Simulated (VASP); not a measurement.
GaN (zinc blende) strained like a (001) film, in a bulk cell without surfaces. The strain runs along a face diagonal of the cubic cell, with the other in-plane axis held fixed and the normal axis and ions relaxed with LDA. Gaps from mBJ in VASP (PAW), over mesh and path in the film cell's folded zone.

| strain (%) | gap (eV) |
|---|---|
| -1 | 3.017 |
| +1 | 2.978 |

Task: Take the line through the two rows and predict the gap at -2 %.

Result: The line falls from compression to tension and, carried on to -2 %, gives 3.04 eV. The run gave 2.99 eV, -0.05 eV from the line.

Runs of the series that failed, ran out of time, didn't relax or are held back are left out.

The compound is GaN in the zinc blende structure, a metastable form; wurtzite is the usual one.
